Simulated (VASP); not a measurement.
Crystal: TlS.

```
Tl S
1.0
     0.00000    2.92866    2.92866
     2.92866    0.00000    2.92866
     2.92866    2.92866    0.00000
Tl S
1 1
Direct
  0.00000 0.00000 0.00000
  0.50000 0.50000 0.50000
```

The cell was built by a generator and needn't be a form met in nature.

```yaml
Program: VASP 6.6.1
Task: relaxation of cell and atoms
Functional: LDA
Potentials_or_basis: VASP PAW LDA potentials, release 64 (Tl_d, S)
Cutoff: 600 eV
k_mesh: 6 × 6 × 6
Occupations: fermi-dirac, width 0.05 eV
Spin: spin-orbit coupling, no magnetisation
```

At the start: pressure -5.1 GPa; volume 25.12 Å³/atom.

Task: How do energy, volume and symmetry change on relaxing?

Result: Over 3 steps the energy falls by 42.5 meV/atom and the volume is 22.72 Å³/atom (-9.6 %); space group Fm-3m (No. 225, to 0.05 Å).

The path:
```csv
step,energy change (eV),largest force (eV/Å),pressure (GPa),volume (Å³)
1,0.0000,0.0000,-5.12,50.24
2,-0.0819,0.0000,1.26,44.63
3,-0.0851,0.0000,0.02,45.43
```

Final structure:
```xyz
2
Lattice="0.0000 2.8321 2.8321 2.8321 0.0000 2.8321 2.8321 2.8321 0.0000" Properties=species:S:1:pos:R:3 pbc="T T T"
Tl    0.0000    0.0000    0.0000
S     2.8321    2.8321    2.8321
```

Run time: the LDA cell relaxation with spin-orbit coupling behind this (2 atoms in its input) took 2.3 min (wall time) on one MPI rank of Intel Xeon Platinum 8488C (Sapphire Rapids). The command was `mpirun -np 1 vasp_ncl > vasp.out`. The host was shared, so the time is rough.
